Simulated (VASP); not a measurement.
# Sr2MgP2 (P-3m1) in VASP: further runs

Sr2MgP2 is run at these levels: PBEsol; tasks: single point, relaxation of cell and atoms.

Everything below comes from runs of VASP 6.6.1. Logs are shortened: lines on timing, memory, paths and dates and some standing lists are left out, and cuts for length are marked.

**1. The cell of the first run**

The structure is trigonal, space group P-3m1 (No. 164). The conventional cell has a = 4.889 Å, b = 4.889 Å, c = 6.329 Å, α = 90.00°, β = 90.00°, γ = 120.00°. Sr (site symmetry 3m) has 5 P at 2.89 to 3.21 Å and 3 Mg at 3.38 Å within 3.8 Å. P (site symmetry 3m) has 5 Sr at 2.89 to 3.21 Å and 3 Mg at 3.09 Å and 3 P at 3.78 Å within 3.8 Å. Within 4.1 Å of Mg (site symmetry -3m) lie 6 P at 3.09 Å and 6 Sr at 3.38 Å.

**2. Single point, PBEsol**

INCAR reads:

```
PREC = Accurate
ENCUT = 520
EDIFF = 1E-6
ISMEAR = -1
SIGMA = 0.05
LREAL = F
LASPH = T
NELM = 60
ALGO = Normal
ISIF = 2
LWAVE = F
LCHARG = F
GGA = PS
NBANDS = 24
```

KPOINTS reads:

```
Automatic mesh
0
Gamma
  6 6 4
```

POSCAR reads:

```
Sr2MgP2
1.0
    4.8885664188      0.0000000000      0.0000000000
   -2.4442832094      4.2336227067      0.0000000000
    0.0000000000      0.0000000000      6.3293701046
Sr P Mg
2 2 1
Direct
    0.6666666667      0.3333333333      0.2940622308
    0.3333333333      0.6666666667      0.7059377692
    0.6666666667      0.3333333333      0.8012810102
    0.3333333333      0.6666666667      0.1987189898
    0.0000000000      0.0000000000      0.0000000000
```

Potentials or basis: VASP PAW PBE potentials, release 64 (Sr_sv, P, Mg).

On the command line:

```bash
cat potpaw_PBE.64/Sr_sv/POTCAR potpaw_PBE.64/P/POTCAR potpaw_PBE.64/Mg/POTCAR > POTCAR
mpirun -np 1 vasp_std > vasp.out
```

OUTCAR:

```text
PREC = Accurate
   ENCUT = 520
   EDIFF = 1E-6
   ISMEAR = -1
   LREAL = F
   LASPH = T
   NELM = 60
   ISIF = 2
   GGA = PS

 ion  position               nearest neighbor table
   1  0.667  0.333  0.294-   4 2.89   4 2.89   4 2.89   3 3.12   3 3.21   5 3.38   5 3.38   5 3.38
                             2 3.84   2 3.84   2 3.84   2 4.67   2 4.67   2 4.67
   2  0.333  0.667  0.706-   3 2.89   3 2.89   3 2.89   4 3.12   4 3.21   5 3.38   5 3.38   5 3.38
                             1 3.84   1 3.84   1 3.84   1 4.67   1 4.67   1 4.67
   3  0.667  0.333  0.801-   2 2.89   2 2.89   2 2.89   5 3.09   5 3.09   5 3.09   1 3.12   1 3.21

   4  0.333  0.667  0.199-   1 2.89   1 2.89   1 2.89   5 3.09   5 3.09   5 3.09   2 3.12   2 3.21

   5  0.000  0.000  0.000-   3 3.09   4 3.09   4 3.09   3 3.09   3 3.09   4 3.09   1 3.38   2 3.38
                             2 3.38   1 3.38   2 3.38   1 3.38

  LATTYP: Found a hexagonal cell.
 ALAT       =     4.8885664188
 C/A-ratio  =     1.2947292851

  Lattice vectors:

 A1 = (   4.8885664188,   0.0000000000,   0.0000000000)
 A2 = (  -2.4442832094,   4.2336227067,   0.0000000000)
 A3 = (   0.0000000000,   0.0000000000,   6.3293701046)

Analysis of symmetry for initial positions (statically):
=====================================================================
 Subroutine PRICEL returns:
 Original cell was already a primitive cell.

 Routine SETGRP: Setting up the symmetry group for a
 hexagonal supercell.

 Subroutine GETGRP returns: Found 12 space group operations
 (whereof 12 operations were pure point group operations)
 out of a pool of 24 trial point group operations.

The static configuration has the point symmetry D_3d.

Analysis of symmetry for dynamics (positions and initial velocities):
=====================================================================
 Subroutine PRICEL returns:
 Original cell was already a primitive cell.

 Routine SETGRP: Setting up the symmetry group for a
 hexagonal supercell.

 Subroutine GETGRP returns: Found 12 space group operations
 (whereof 12 operations were pure point group operations)
 out of a pool of 24 trial point group operations.

The dynamic configuration has the point symmetry D_3d.

 Subroutine INISYM returns: Found 12 space group operations
 (whereof 12 operations are pure point group operations),
 and found     1 'primitive' translations

----------------------------------------------------------------------------------------

                                     Primitive cell

  volume of cell :     130.9948

  direct lattice vectors                    reciprocal lattice vectors
     4.888566419  0.000000000  0.000000000     0.204558947  0.118102163  0.000000000
    -2.444283209  4.233622707  0.000000000     0.000000000  0.236204326  0.000000000
     0.000000000  0.000000000  6.329370105     0.000000000  0.000000000  0.157993605

  length of vectors
     4.888566419  4.888566419  6.329370105     0.236204326  0.236204326  0.157993605

  position of ions in fractional coordinates (direct lattice)
     0.666666667  0.333333333  0.294062231
     0.333333333  0.666666667  0.705937769
     0.666666667  0.333333333  0.801281010
     0.333333333  0.666666667  0.198718990
     0.000000000  0.000000000  0.000000000

  ion indices of the primitive-cell ions
   primitive index   ion index
                 1           1
                 2           2
                 3           3
                 4           4
                 5           5

----------------------------------------------------------------------------------------

 KPOINTS: Automatic mesh

Automatic generation of k-mesh.
 Grid dimensions read from file:
 generate k-points for:    6    6    4

 Generating k-lattice:

  Cartesian coordinates                     Fractional coordinates (reciprocal lattice)
     0.034093158  0.019683694  0.000000000     0.166666667 -0.000000000  0.000000000
     0.000000000  0.039367388  0.000000000     0.000000000  0.166666667  0.000000000
     0.000000000  0.000000000  0.039498401     0.000000000  0.000000000  0.250000000

  Length of vectors
     0.039367388  0.039367388  0.039498401

  Shift w.r.t. Gamma in fractional coordinates (k-lattice)
     0.000000000  0.000000000  0.000000000

 Subroutine IBZKPT returns following result:
 ===========================================

 Found     24 irreducible k-points:

 Following reciprocal coordinates:
            Coordinates               Weight
  0.000000  0.000000  0.000000      1.000000
  0.166667  0.000000  0.000000      6.000000
  0.333333 -0.000000  0.000000      6.000000
  0.500000 -0.000000  0.000000      3.000000
  0.166667  0.166667  0.000000      6.000000
  0.333333  0.166667  0.000000     12.000000
[... 16 lines left out ...]
  0.333333  0.166667  0.500000     12.000000
  0.333333  0.333333  0.500000      2.000000
   k-points           NKPTS =     24   k-points in BZ     NKDIM =     24   number of bands    NBANDS=     24
   number of dos      NEDOS =    301   number of ions     NIONS =      5
   total plane-waves  NPLWV =  62208
   dimension x,y,z NGX =    36 NGY =   36 NGZ =   48
   dimension x,y,z NGXF=    72 NGYF=   72 NGZF=   96
   ions per type =               2   2   1
   NGX,Y,Z   is equivalent  to a cutoff of  12.24, 12.24, 12.61 a.u.
   NGXF,Y,Z  is equivalent  to a cutoff of  24.49, 24.49, 25.22 a.u.
 SYSTEM =  unknown system
   PREC   = accura    normal or accurate (medium, high low for compatibility)
   ISTART =      0    job   : 0-new  1-cont  2-samecut
   ICHARG =      2    charge: 1-file 2-atom 10-const
   ISPIN  =      1    spin polarized calculation?
   LNONCOLLINEAR =      F non collinear calculations
   LSORBIT =      F    spin-orbit coupling
   LASPH  =      T    aspherical Exc in radial PAW
   ENCUT  =  520.0 eV  38.22 Ry    6.18 a.u.   9.09  9.09 11.77*2*pi/ulx,y,z
   NELM   =     60;   NELMIN=  2; NELMDL= -5     # of ELM steps
   EDIFF  = 0.1E-05   stopping-criterion for ELM
   LREAL  =      F    real-space projection
   EDIFFG = 0.1E-04   stopping-criterion for IOM
   NSW    =      0    number of steps for IOM
   IBRION =     -1    ionic relax: 0-MD 1-quasi-New 2-CG
   NFREE  =      0    steps in history (QN), initial steepest desc. (CG)
   ISIF   =      2    stress and relaxation
   ISYM   =      2    0-nonsym 1-usesym 2-fastsym
   POTIM  = 0.5000    time-step for ionic-motion
   TEBEG  =    0.0;   TEEND  =   0.0 temperature during run
   PSTRESS=    0.0 pullay stress
   NELECT =      32.0000    total number of electrons
   NUPDOWN=      -1.0000    fix difference up-down
   EMIN   =  10.00;   EMAX   =-10.00  energy-range for DOS
   EFERMI =   0.00;   METHOD = LEGACY
   ISMEAR =    -1;   SIGMA  =   0.05  broadening in eV -4-tet -1-fermi 0-gaus
   EFERMI_NEDOS =   21; number of points for ismear=-14 and -15
   IALGO  =     38    algorithm
   IMIX   =      4    mixing-type and parameters
     AMIX     =   0.40;   BMIX     =  1.00
     AMIX_MAG =   1.60;   BMIX_MAG =  1.00
  volume/ion in A,a.u.               =      26.20       176.80
  Fermi-wavevector in a.u.,A,eV,Ry     =   1.023387  1.933922 14.249680  1.047322
  Thomas-Fermi vector in A             =   2.157118
   LORBIT       =      0    0 simple, 1 ext, 2 COOP (PROOUT), +10 PAW based schemes
   GGA     = PS    functional components
   LHFCALC =     F    Hartree Fock is set to
   AEXX    =    0.0000 exact exchange contribution
   IVDW    =     0    specifies the selected vdW correction
   LEPSILON=     F    determine dielectric tensor
   LRPA    =     F    only Hartree local field effects (RPA)
 non-spin polarized calculation
  energy-cutoff  :      520.00
  volume of cell :      130.99
 maximum number of plane-waves:      3558
   NGX = 19   NGY = 19   NGZ = 23

 number of electron      32.0000000 magnetization

 Free energy of the ion-electron system (eV)
  ---------------------------------------------------
  ext. energy  EPLUGINS =         0.00000000
  ---------------------------------------------------
  free energy    TOTEN  =       -20.83243245 eV

  energy without entropy =      -20.83097730  energy(sigma->0) =      -20.83170487

 E-fermi :   3.2685     XC(G=0):  -9.0727

 val. band max:        3.2275199326   @ k =   0.0000   0.0000   0.0000
 cond. band min:       3.2730812570   @ k =   0.0000   0.0000   0.0000
 fundamental gap:      0.0455613244
 Fermi energy:         3.2684624632

 k-point     1 :       0.0000    0.0000    0.0000
  band No.  band energies     occupation
      1     -31.4128      2.00000
      2     -31.3776      2.00000
      3     -13.6624      2.00000
      4     -13.6089      2.00000
      5     -13.6089      2.00000
      6     -13.5016      2.00000
[... 16 lines left out ...]
     23       6.7361      0.00000
     24       8.6355      0.00000

 k-point     2 :       0.1667    0.0000    0.0000
  band No.  band energies     occupation
      1     -31.4101      2.00000
      2     -31.3791      2.00000
      3     -13.6509      2.00000
      4     -13.6412      2.00000
      5     -13.6198      2.00000
      6     -13.5285      2.00000
[... 16 lines left out ...]
     23       7.2504      0.00000
     24       7.7527      0.00000

 k-point     3 :       0.3333   -0.0000    0.0000
  band No.  band energies     occupation
      1     -31.4035      2.00000
      2     -31.3832      2.00000
      3     -13.7012      2.00000
      4     -13.6511      2.00000
      5     -13.6398      2.00000
      6     -13.5451      2.00000
[... 16 lines left out ...]
     23       7.4091      0.00000
     24       7.6770      0.00000

 k-point     4 :       0.5000   -0.0000    0.0000
  band No.  band energies     occupation
      1     -31.3986      2.00000
      2     -31.3869      2.00000
      3     -13.7290      2.00000
      4     -13.6701      2.00000
      5     -13.6492      2.00000
      6     -13.5191      2.00000
[... 16 lines left out ...]
     23       7.5406      0.00000
     24       8.1530      0.00000

 k-point     5 :       0.1667    0.1667    0.0000
  band No.  band energies     occupation
      1     -31.4054      2.00000
      2     -31.3819      2.00000
      3     -13.6766      2.00000
      4     -13.6564      2.00000
      5     -13.6348      2.00000
      6     -13.5449      2.00000
[... 16 lines left out ...]
     23       7.4430      0.00000
     24       7.6664      0.00000

 k-point     6 :       0.3333    0.1667    0.0000
  band No.  band energies     occupation
      1     -31.3986      2.00000
      2     -31.3869      2.00000
      3     -13.7117      2.00000
      4     -13.6760      2.00000
      5     -13.6561      2.00000
      6     -13.5207      2.00000
[... 16 lines left out ...]
     23       7.5950      0.00000
     24       7.9587      0.00000
[... 379 lines left out ...]
 k-point    21 :       0.5000   -0.0000    0.5000
  band No.  band energies     occupation
      1     -31.3974      2.00000
      2     -31.3880      2.00000
      3     -13.7714      2.00000
      4     -13.7364      2.00000
      5     -13.6283      2.00000
      6     -13.5223      2.00000
[... 16 lines left out ...]
     23       7.6584      0.00000
     24       8.3688      0.00000

 k-point    22 :       0.1667    0.1667    0.5000
  band No.  band energies     occupation
      1     -31.4031      2.00000
      2     -31.3842      2.00000
      3     -13.7192      2.00000
      4     -13.6824      2.00000
      5     -13.6208      2.00000
      6     -13.5243      2.00000
[... 16 lines left out ...]
     23       7.6924      0.00000
     24       7.8108      0.00000

 k-point    23 :       0.3333    0.1667    0.5000
  band No.  band energies     occupation
      1     -31.3974      2.00000
      2     -31.3880      2.00000
      3     -13.7589      2.00000
      4     -13.7318      2.00000
      5     -13.6428      2.00000
      6     -13.5333      2.00000
[... 16 lines left out ...]
     23       7.9218      0.00000
     24       8.2601      0.00000

 k-point    24 :       0.3333    0.3333    0.5000
  band No.  band energies     occupation
      1     -31.3924      2.00000
      2     -31.3924      2.00000
      3     -13.7506      2.00000
      4     -13.7506      2.00000
      5     -13.6640      2.00000
      6     -13.5453      2.00000
[... 16 lines left out ...]
     23       7.6920      0.00000
     24       7.9205      0.00000

------------------------ aborting loop because EDIFF is reached ----------------------------------------

  FORCE on cell =-STRESS in cart. coord.  units (eV):
  Direction    XX          YY          ZZ          XY          YZ          ZX
  --------------------------------------------------------------------------------------
  -------------------------------------------------------------------------------------
  Total        0.1297109      0.1297109      0.1079633      0.0000000      0.0000000      0.0000000
  in kB        1.5864735      1.5864735      1.3204822      0.0000000      0.0000000      0.0000000
  external PRESSURE =       1.4978097 kB  Pullay stress =       0.0000000 kB

 VOLUME and BASIS-vectors are now :
 -----------------------------------------------------------------------------
  energy-cutoff  :      520.00
  volume of cell :      130.99
      direct lattice vectors                 reciprocal lattice vectors
     4.888566419  0.000000000  0.000000000     0.204558947  0.118102163  0.000000000
    -2.444283209  4.233622707  0.000000000     0.000000000  0.236204326  0.000000000
     0.000000000  0.000000000  6.329370105     0.000000000  0.000000000  0.157993605

 POSITION                                       TOTAL-FORCE (eV/Angst)
 -----------------------------------------------------------------------------------
      2.44428      1.41121      1.86123        -0.000000      0.000000      0.008285
     -0.00000      2.82242      4.46814         0.000000     -0.000000     -0.008285
      2.44428      1.41121      5.07160        -0.000000      0.000000      0.007452
     -0.00000      2.82242      1.25777         0.000000     -0.000000     -0.007452
      0.00000      0.00000      0.00000        -0.000000      0.000000      0.000000
 -----------------------------------------------------------------------------------
    total drift:                                0.000000     -0.000000      0.000000

  FREE ENERGIE OF THE ION-ELECTRON SYSTEM (eV)
  ---------------------------------------------------
  free  energy   TOTEN  =       -20.8324324509 eV

  energy  without entropy=      -20.8309772956  energy(sigma->0) =      -20.83170487
```

It took 31 s on 1 thread of Intel Xeon 6975P-C (Granite Rapids), shared host; peak memory 0.28 GiB.

What came out:

```yaml
Free_energy: -20.8324 eV
Pressure: 0.1 GPa
Largest_force: 0.008 eV/Å
Band_gap_on_the_k_mesh: 0.05 eV, direct
```

Forces on the atoms (eV/Å):
```
Sr   0.000  0.000  0.008
Sr   0.000  0.000 -0.008
P    0.000  0.000  0.007
P    0.000  0.000 -0.007
Mg   0.000  0.000  0.000
```

Caveat: the PAW data sets were made with another functional, which shifts forces and pressure a little.

**3. Relaxation of cell and atoms, PBEsol**

This run uses another cell than the first one, of 32.23 Å³/atom, 1.230 times its volume.

INCAR reads:

```
  PREC = Accurate
  ENCUT = 600
  EDIFF = 1E-6
  ISMEAR = -1
  SIGMA = 0.05
  LREAL = False
  LASPH = True
  NELM = 100
  ALGO = Normal
  ISIF = 3
  LWAVE = False
  LCHARG = False
  GGA = PS
  IBRION = 2
  NSW = 90
  EDIFFG = -0.015
```

KPOINTS is that of step 2.

POSCAR reads:

```
Sr2MgP2
1.0
    4.9080000000      0.0000000000      0.0000000000
   -2.4540000000      4.2504526820      0.0000000000
    0.0000000000      0.0000000000      7.7250000000
Sr P Mg
2 2 1
Direct
    0.6666666670      0.3333333330      0.3627000000
    0.3333333330      0.6666666670      0.6373000000
    0.6666666670      0.3333333330      0.7639000000
    0.3333333330      0.6666666670      0.2361000000
    0.0000000000      0.0000000000      0.0000000000
```

Potentials or basis: VASP PAW PBE potentials, release 64 (Sr_sv, P, Mg).

On the command line:

```bash
cat potpaw_PBE.64/Sr_sv/POTCAR potpaw_PBE.64/P/POTCAR potpaw_PBE.64/Mg/POTCAR > POTCAR
mpirun -np 1 vasp_std > vasp.out
```

Run time: 8.4 min. Hardware: 1 thread of Intel Xeon 6975P-C (Granite Rapids), shared host; peak memory 0.38 GiB.

Results (log left out):

```yaml
Free_energy: -20.8337 eV
Relaxed_volume: 26.30 Å³/atom
Relaxed_cell: a = 4.892 Å, b = 4.892 Å, c = 6.345 Å, α = 90.00°, β = 90.00°, γ = 120.00°
Space_group_after_relaxing_to_0.05_Å: P-3m1 (No. 164)
Energy_gained_by_relaxing: 274.3 meV/atom
Ionic_steps: 15
Pressure_after_relaxing: 0.0 GPa
Largest_force_after_relaxing: 0.015 eV/Å
Band_gap_on_the_k_mesh: 0.05 eV, direct
```

Forces on the atoms (eV/Å):
```
Sr   0.000  0.000 -0.015
Sr   0.000  0.000  0.015
P    0.000  0.000  0.009
P    0.000  0.000 -0.009
Mg   0.000  0.000  0.000
```

Step by step:
```tsv
step	energy change (eV)	largest force (eV/Å)	pressure (GPa)	volume (Å³)
1	0.0000	1.2771	-4.13	161.15
2	-0.4620	1.0651	-0.55	142.56
3	-0.5073	1.1930	1.56	135.57
4	-0.7882	0.9020	1.39	133.40
5	-1.2249	0.1370	2.21	126.77
6	-1.2333	0.1613	2.84	125.19
7	-1.2485	0.5009	-2.44	139.32
8	-1.3227	0.3282	-0.27	132.28
9	-1.3480	0.2674	-0.09	131.43
10	-1.3635	0.1432	0.35	130.00
11	-1.3695	0.0770	-0.25	131.91
12	-1.3696	0.0723	-0.19	131.69
13	-1.3707	0.0350	0.22	130.81
14	-1.3711	0.0334	0.08	131.11
15	-1.3714	0.0149	-0.03	131.51
```

Final structure:
```
Sr P Mg
1.0
     4.89212    0.00000    0.00000
    -2.44606    4.23670    0.00000
     0.00000    0.00000    6.34521
Sr P Mg
2 2 1
Direct
  0.66667 0.33333 0.29469
  0.33333 0.66667 0.70532
  0.66667 0.33333 0.80138
  0.33333 0.66667 0.19862
  0.00000 0.00000 0.00000
```

Levels at points of the mesh, in eV from the valence-band top:
```tsv
k point	band 14	band 15	band 16	band 17	band 18	band 19
(0.00, 0.00, 0.00)	-1.67	-1.67	0.00	0.05	2.20	2.20
(0.50, 0.00, 0.00)	-1.58	-0.88	-0.56	1.09	1.89	2.05
(0.00, 0.00, 0.50)	-1.65	-1.62	-1.62	0.77	1.89	3.41
(0.50, 0.00, 0.50)	-1.61	-1.23	-0.57	1.42	1.75	3.02
```

Caveat: the volume moved by over 15 % at a fixed basis, so the end points are rough; the PAW data sets were made with another functional, which shifts forces and pressure a little. A k mesh can miss the band edges.
